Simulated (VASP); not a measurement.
Given:

```
WTe2
1.0
    5.97221     0.00000     0.00000
    0.00000     6.76496     0.00000
    0.00000     0.00000     3.46886
W Te
2 4
Cartesian
  5.97221   6.76496   0.00000
  2.98610   3.38248   1.73443
  1.16795   2.39136   0.00000
  4.15405   0.99112   1.73443
  1.81815   5.77384   1.73443
  4.80426   4.37360   3.46886
```

The numbers are results of PBEsol GGA, VASP's PBE PAW potentials (set 64) (plane waves; VASP), not measurements. Numerical set-up: 400 eV cut-off, 6×5×10 Γ-centred mesh, tetrahedra with Blöchl corrections, potentials W_sv Te.

The cores are frozen, which limits the accuracy of field gradients.

**Question.** Give the principal components of the electric field gradient (V/Å²) and the asymmetry η at each nucleus, with |Vzz| ≥ |Vxx| ≥ |Vyy| and η = (Vyy − Vxx)/Vzz.

**Answer.** 
| atom | Vxx | Vyy | Vzz | η |
|---|---|---|---|---|
| W1 | -98.1 | -84.3 | 182.4 | 0.08 |
| W2 | -98.1 | -84.3 | 182.4 | 0.08 |
| Te3 | -125.1 | -8.0 | 133.1 | 0.88 |
| Te4 | -125.1 | -8.0 | 133.1 | 0.88 |
| Te5 | -125.1 | -8.0 | 133.1 | 0.88 |
| Te6 | -125.1 | -8.0 | 133.1 | 0.88 |

The structure was generated: Te2W was put into the marcasite type (Pnnm), which need not be its known phase. It was relaxed first, which changed the volume by -24 %.
